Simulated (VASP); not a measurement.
# NiTe2 with r2SCAN: from relaxation to properties, part 6 of 7

Aim: relax NiTe2 with r2SCAN, compute its properties on that cell and hold them against experiment. The start is a cell from a database of measured crystal structures.

VASP 6.6.1, plane waves and PAW; the level of theory is named at each step.

Still holding for the runs below: This run allows spin, but its moments start at zero, where symmetry between the spins tends to hold them, although Ni can carry a moment.

So far. Step 9 (Band structure (r2SCAN)): There is no gap at this level. Step 10 (Density of states (r2SCAN)): The finer mesh and the other smearing move the Fermi level by +0.11 eV from the 7×7×4 run, one measure of the sampling error in the zero of the bands above. Of the states within 0.3 eV of the Fermi level, the largest shares in the PAW spheres are Ni d 34 % and Te p 30 %. The rest lies in smaller channels or between the spheres. The relaxed cell has a = 3.853, c = 5.386 Å (conventional setting).

The database entry behind the starting cell is an old determination (1938), so it need not match the best structure at ambient conditions.

**11. Vibrations at Γ (r2SCAN)**

Level of this step: r2SCAN, zero-moment start; plane waves and PAW (Ni, Te) (VASP).

Zone-centre modes test whether the atoms sit at a minimum within this cell. IBRION = 6 takes the force constants from differences of forces between displaced cells, so the forces must be tight.

INCAR

```
SYSTEM = NiTe2
PREC = Accurate
ENCUT = 400
EDIFF = 1E-08
NELM = 100
ISMEAR = 1
SIGMA = 0.2
LREAL = .FALSE.
ALGO = Normal
METAGGA = R2SCAN
LASPH = .TRUE.
NBANDS = 18
ISPIN = 2
MAGMOM = -0 -0 -0
LMAXMIX = 4
LORBIT = 11
LWAVE = .FALSE.
LCHARG = .FALSE.
KPAR = 8
IBRION = 6
NFREE = 2
POTIM = 0.015
ISIF = 2
NSW = 1
```

POSCAR

```
NiTe2
1.0
    3.8531728570      0.0000000000      0.0000000000
   -1.9265864285      3.3369455793      0.0000000000
    0.0000000000      0.0000000000      5.3857728492
Ni Te
1 2
Direct
    0.0000000000      0.0000000000      0.0000000000
    0.3333333333      0.6666666667      0.2424745446
    0.6666666667      0.3333333333      0.7575254554
```

KPOINTS

```
Automatic mesh
0
Gamma
12 12 7
0 0 0
```

PAW data sets: Ni and Te (PBE family, release 64).

Run with:

```console
> mpirun -np 8 vasp_std
```

Log:

```text
[... set-up lines as in an earlier step ...]
 entering main loop
       N       E                     dE             d eps       ncg     rms          rms(c)
DAV:   1     0.499866074882E+02    0.49987E+02   -0.79516E+03  8096   0.940E+02
DAV:   2    -0.609150173195E+02   -0.11090E+03   -0.10642E+03  8672   0.212E+02
DAV:   3    -0.674857956681E+02   -0.65708E+01   -0.64508E+01 10052   0.590E+01
DAV:   4    -0.676142866122E+02   -0.12849E+00   -0.12831E+00 10000   0.806E+00
DAV:   5    -0.676175171697E+02   -0.32306E-02   -0.32304E-02 10268   0.131E+00    0.138E+01
DAV:   6    -0.685260852866E+02   -0.90857E+00   -0.39556E+01  8678   0.117E+02    0.221E+01
DAV:   7    -0.636181358997E+02    0.49079E+01   -0.73725E+00 10322   0.649E+01    0.663E+00
DAV:   8    -0.636017091842E+02    0.16427E-01   -0.30076E+00 10224   0.313E+01    0.513E+00
DAV:   9    -0.634746357340E+02    0.12707E+00   -0.58335E-01 10118   0.121E+01    0.136E+00
DAV:  10    -0.634728412057E+02    0.17945E-02   -0.50436E-02 11582   0.301E+00    0.678E-01
DAV:  11    -0.634739493963E+02   -0.11082E-02   -0.58313E-03  9812   0.591E-01    0.196E-01
DAV:  12    -0.634739924324E+02   -0.43036E-04   -0.97275E-05 10032   0.938E-02    0.131E-01
DAV:  13    -0.634738888836E+02    0.10355E-03   -0.29227E-04  9628   0.330E-01    0.201E-02
DAV:  14    -0.634738942741E+02   -0.53905E-05   -0.22520E-05  8776   0.307E-02    0.927E-03
DAV:  15    -0.634738942603E+02    0.13755E-07   -0.11910E-06  9402   0.189E-02    0.370E-03
DAV:  16    -0.634738935050E+02    0.75529E-06   -0.15234E-07  8468   0.318E-03    0.143E-03
DAV:  17    -0.634738935384E+02   -0.33363E-07   -0.39716E-08  8078   0.325E-03    0.623E-04
DAV:  18    -0.634738935875E+02   -0.49069E-07   -0.56935E-09  4528   0.623E-04    0.400E-04
DAV:  19    -0.634738936181E+02   -0.30648E-07   -0.22873E-09  4408   0.698E-04    0.184E-04
DAV:  20    -0.634738936065E+02    0.11580E-07   -0.10022E-09  4362   0.251E-04    0.823E-05
DAV:  21    -0.634738936040E+02    0.25400E-08   -0.12244E-10  4318   0.989E-05
   1 F= -.63473894E+02 E0= -.63473184E+02  d E =-.212793E-02  mag=    -0.0000
 Found     4 degrees of freedom:
 Finite differences POTIM= 0.01500 DOF=   4
 bond charge predicted
       N       E                     dE             d eps       ncg     rms          rms(c)
DAV:   1    -0.634710999938E+02    0.27936E-02   -0.10197E+00 20506   0.599E+00    0.193E-01
DAV:   2    -0.634728748948E+02   -0.17749E-02   -0.67230E-03 21924   0.750E-01    0.106E-01
DAV:   3    -0.634729435926E+02   -0.68698E-04   -0.78117E-04 22890   0.514E-01    0.117E-01
DAV:   4    -0.634728558275E+02    0.87765E-04   -0.39335E-04 21988   0.388E-01    0.451E-02
DAV:   5    -0.634728712445E+02   -0.15417E-04   -0.60394E-05 21524   0.749E-02    0.657E-03
DAV:   6    -0.634728706726E+02    0.57184E-06   -0.21391E-06 29264   0.133E-02    0.327E-03
DAV:   7    -0.634728704899E+02    0.18271E-06   -0.19563E-07 21466   0.367E-03    0.136E-03
DAV:   8    -0.634728704255E+02    0.64450E-07   -0.85843E-08 22046   0.258E-03    0.233E-04
DAV:   9    -0.634728704283E+02   -0.28374E-08   -0.51350E-09 11112   0.597E-04
   2 F= -.63472870E+02 E0= -.63472162E+02  d E =-.212468E-02  mag=    -0.0000
[...]
3 F= -.63472870E+02 E0= -.63472162E+02  d E =-.212469E-02  mag=    -0.0000
[...]
4 F= -.63472938E+02 E0= -.63472228E+02  d E =-.212916E-02  mag=     0.0000
[...]
5 F= -.63472938E+02 E0= -.63472228E+02  d E =-.212916E-02  mag=    -0.0000
[...]
6 F= -.63473468E+02 E0= -.63472775E+02  d E =-.207973E-02  mag=    -0.0000
[...]
7 F= -.63473469E+02 E0= -.63472776E+02  d E =-.207979E-02  mag=    -0.0000
[...]
8 F= -.63472843E+02 E0= -.63472049E+02  d E =-.238088E-02  mag=     0.0000
 Finite differences progress:
  Degree of freedom:   4/  4
  Displacement:        1/  2
  Total:               7/  8
 bond charge predicted
       N       E                     dE             d eps       ncg     rms          rms(c)
DAV:   1    -0.634708382780E+02    0.20046E-02   -0.33529E-01  8212   0.318E+00    0.197E-01
DAV:   2    -0.634734229488E+02   -0.25847E-02   -0.12670E-02  8774   0.826E-01    0.913E-02
DAV:   3    -0.634735418971E+02   -0.11895E-03   -0.64214E-04 10956   0.434E-01    0.121E-01
DAV:   4    -0.634734714044E+02    0.70493E-04   -0.34812E-04  9142   0.363E-01    0.700E-02
DAV:   5    -0.634734845270E+02   -0.13123E-04   -0.32699E-05 10384   0.913E-02    0.523E-02
DAV:   6    -0.634734915158E+02   -0.69888E-05   -0.89068E-06  8932   0.222E-02    0.169E-02
DAV:   7    -0.634734915304E+02   -0.14604E-07   -0.52992E-07 12408   0.868E-03    0.108E-02
DAV:   8    -0.634734915417E+02   -0.11293E-07   -0.17294E-07 10428   0.394E-03    0.113E-03
DAV:   9    -0.634734915306E+02    0.11127E-07   -0.65707E-09  4752   0.954E-04    0.925E-04
DAV:  10    -0.634734915197E+02    0.10928E-07   -0.18712E-09  4384   0.340E-04    0.492E-04
DAV:  11    -0.634734915082E+02    0.11447E-07   -0.53264E-10  4288   0.274E-04    0.204E-04
DAV:  12    -0.634734915044E+02    0.38544E-08   -0.26569E-10  4256   0.124E-04
   9 F= -.63473492E+02 E0= -.63472886E+02  d E =-.181557E-02  mag=    -0.0000
 Finite differences progress:
  Degree of freedom:   4/  4
  Displacement:        2/  2
  Total:               8/  8
```

The job ended after 11 min (8 MPI ranks of AMD EPYC 9R45, shared host; peak memory 9 GiB; 1.5 h of CPU time).

OUTCAR, selected parts (step 11):

```text
   k-points           NKPTS =    112   k-points in BZ     NKDIM =    112   number of bands    NBANDS=     18

   NELECT =      22.0000    total number of electrons

 E-fermi :   7.8741

 spin component 1
 k-point     1 :       0.0000    0.0000    0.0000
  band No.  band energies     occupation
    ...
      4       3.9622      1.00000
      5       3.9622      1.00000
      6       5.4111      1.00000
      7       5.4112      1.00000
      8       5.9077      1.00000
      9       8.0432     -0.00077
     10       8.0432     -0.00077
     11       8.8755     -0.00000
     12       8.8755     -0.00000
     13      10.0302     -0.00000
    ...

 k-point     2 :       0.0833   -0.0000    0.0000
  band No.  band energies     occupation
    ...
      6       5.3674      1.00000
      7       5.3781      1.00000
      8       5.8750      1.00000
      9       7.3417      1.00054
     10       7.6633      1.02986
     11       8.7190     -0.00000
     12       9.1597     -0.00000
     13       9.9548     -0.00000
     14      12.5630      0.00000
     15      13.9324      0.00000
    ...

  Total        0.1678750      0.1678750      0.1852939      0.0000000      0.0000000      0.0000000
  in kB        3.8840163      3.8840163      4.2870250      0.0000000      0.0000000      0.0000000
  external PRESSURE =       4.0183525 kB  Pullay stress =       0.0000000 kB

 POSITION                                       TOTAL-FORCE (eV/Angst)
 -----------------------------------------------------------------------------------
      0.00000      0.00000      0.00000         0.000000      0.000000     -0.060822
     -0.00000      2.22463      1.29091        -0.000000      0.000000      0.076467
      1.92659      1.11232      4.07986        -0.000000     -0.000000     -0.015645
 -----------------------------------------------------------------------------------
    total drift:                                0.000000     -0.000000      0.000089

  FREE ENERGIE OF THE ION-ELECTRON SYSTEM (eV)
  ---------------------------------------------------
  free  energy   TOTEN  =       -63.4734915044 eV

  energy  without entropy=      -63.4716759337  energy(sigma->0) =      -63.47288631

 Eigenvectors and eigenvalues of the dynamical matrix
 ----------------------------------------------------

   1 f  =    6.720960 THz    42.229039 2PiTHz  224.187102 cm-1    27.795646 meV
             X         Y         Z           dx          dy          dz
      0.000000  0.000000  0.000000    -0.903643    0.000002   -0.000000
     -0.000000  2.224630  1.305913     0.302845   -0.000001    0.000000
      1.926586  1.112315  4.079860     0.302845   -0.000001    0.000000

   2 f  =    6.720960 THz    42.229039 2PiTHz  224.187102 cm-1    27.795646 meV
             X         Y         Z           dx          dy          dz
      0.000000  0.000000  0.000000     0.000002    0.903643    0.000000
     -0.000000  2.224630  1.305913    -0.000001   -0.302845   -0.000000
      1.926586  1.112315  4.079860    -0.000001   -0.302845   -0.000000

   3 f  =    6.499208 THz    40.835729 2PiTHz  216.790248 cm-1    26.878553 meV
             X         Y         Z           dx          dy          dz
      0.000000  0.000000  0.000000    -0.000000   -0.000000    0.904596
     -0.000000  2.224630  1.305913     0.000000    0.000000   -0.301418
      1.926586  1.112315  4.079860     0.000000    0.000000   -0.301418

   4 f  =    4.130915 THz    25.955307 2PiTHz  137.792506 cm-1    17.084086 meV
             X         Y         Z           dx          dy          dz
      0.000000  0.000000  0.000000    -0.000000   -0.000000   -0.000000
     -0.000000  2.224630  1.305913     0.000000    0.000000   -0.707107
      1.926586  1.112315  4.079860    -0.000000   -0.000000    0.707107

   5 f  =    2.402501 THz    15.095359 2PiTHz   80.138807 cm-1     9.935941 meV
             X         Y         Z           dx          dy          dz
      0.000000  0.000000  0.000000    -0.000000    0.000000   -0.000000
     -0.000000  2.224630  1.305913    -0.707107   -0.000012    0.000000
      1.926586  1.112315  4.079860     0.707107    0.000012    0.000000

   6 f  =    2.402501 THz    15.095359 2PiTHz   80.138807 cm-1     9.935941 meV
             X         Y         Z           dx          dy          dz
      0.000000  0.000000  0.000000    -0.000000   -0.000000   -0.000000
     -0.000000  2.224630  1.305913    -0.000012    0.707107   -0.000000
      1.926586  1.112315  4.079860     0.000012   -0.707107   -0.000000

   7 f/i=    0.030677 THz     0.192750 2PiTHz    1.023279 cm-1     0.126870 meV
             X         Y         Z           dx          dy          dz
      0.000000  0.000000  0.000000    -0.041801    0.426243    0.000000
     -0.000000  2.224630  1.305913    -0.062364    0.635921    0.000000
      1.926586  1.112315  4.079860    -0.062364    0.635921    0.000000

   8 f/i=    0.030677 THz     0.192750 2PiTHz    1.023279 cm-1     0.126870 meV
             X         Y         Z           dx          dy          dz
      0.000000  0.000000  0.000000    -0.426243   -0.041801   -0.000000
     -0.000000  2.224630  1.305913    -0.635921   -0.062364   -0.000000
      1.926586  1.112315  4.079860    -0.635921   -0.062364   -0.000000

   9 f/i=    0.044175 THz     0.277559 2PiTHz    1.473517 cm-1     0.182693 meV
             X         Y         Z           dx          dy          dz
      0.000000  0.000000  0.000000     0.000000    0.000000   -0.426269
     -0.000000  2.224630  1.305913     0.000000    0.000000   -0.639646
      1.926586  1.112315  4.079860     0.000000    0.000000   -0.639646

 ELASTIC MODULI CONTR FROM IONIC RELAXATION (kBar)
 Direction    XX          YY          ZZ          XY          YZ          ZX
 --------------------------------------------------------------------------------
 XX        -284.7264    -70.4322   -313.6916     -0.0000    187.2776      0.0000
 YY         -70.4322   -284.7264   -313.6916      0.0000   -187.2776     -0.0000
 ZZ        -313.6916   -313.6916   -554.1322      0.0000     -0.0000     -0.0000
 XY          -0.0000      0.0000      0.0000   -107.1471      0.0000    187.2689
 YZ         187.2776   -187.2776     -0.0000      0.0000   -327.3343     -0.0000
 ZX           0.0000     -0.0000     -0.0000    187.2689     -0.0000   -327.3038
 --------------------------------------------------------------------------------

 magnetization (x)
# of ion       s       p       d       tot
------------------------------------------
    1       -0.000  -0.000  -0.000  -0.000
    2       -0.000   0.000   0.000   0.000
    3       -0.000   0.000   0.000   0.000
--------------------------------------------------
tot         -0.000   0.000  -0.000  -0.000

[... 6 parts as in an earlier step ...]

[... 10 further parts left out ...]
```

The last energy, forces, stress and levels in OUTCAR belong to the last displaced cell, not to the cell of POSCAR.

This step gave:

```
bands                     : 18
irreducible k-points      : 112
pressure of the cell      : 0.1429 GPa
largest force of the cell : 0.02183 eV/Å
```

Modes at Γ, with each element's share of the kinetic energy:

| mode | frequency (cm⁻¹) | symmetry | Ni % | Te % |
| --- | --- | --- | --- | --- |
| 1 | -1.5 | acoustic | 18 | 82 |
| 2 | -1.0 | acoustic | 18 | 82 |
| 3 | -1.0 | acoustic | 18 | 82 |
| 4 | 80.1 | Eg | 0 | 100 |
| 5 | 80.1 | Eg | 0 | 100 |
| 6 | 137.8 | A1g | 0 | 100 |
| 7 | 216.8 | A2u | 82 | 18 |
| 8 | 224.2 | Eu | 82 | 18 |
| 9 | 224.2 | Eu | 82 | 18 |

Displacements in mode 4 (80.1 cm⁻¹), the largest set to 1:
```
Ni1  0.00  0.00  0.00
Te2  0.00  1.00  0.00
Te3  0.00 -1.00  0.00
```

Displacements in mode 8 (224.2 cm⁻¹), the largest set to 1:
```
Ni1  0.00  1.00  0.00
Te2  0.00 -0.23  0.00
Te3  0.00 -0.23  0.00
```

The three acoustic modes lie within 1.5 cm⁻¹ of zero, and all others are real. By the characters of their eigenvectors the optical modes sort into (cm⁻¹) Raman active: Eg 80, A1g 138; infrared active: A2u 217, Eu 224. With a centre of inversion no mode is active in both.

[end of part 6 of 7]

[Lines on the potential files, build, host, timing and source positions are cut from VASP's logs without a mark.]

[Logs are printed without paths, hosts, clocks, repeated set-up lines and the standing remarks that a program may print on its own settings, such as how far it seeks lower states.]

[Hosts, paths, dates, database ids (printed as entryN), source tags and the programs' standing remarks are cut or masked in the printed files.]

[A measured line is paired with the nearest computed mode of its activity, which favours agreement.]

[In band tables of VASP the shares of atoms and orbitals are scaled to a sum of 1 inside the atoms' spheres.]
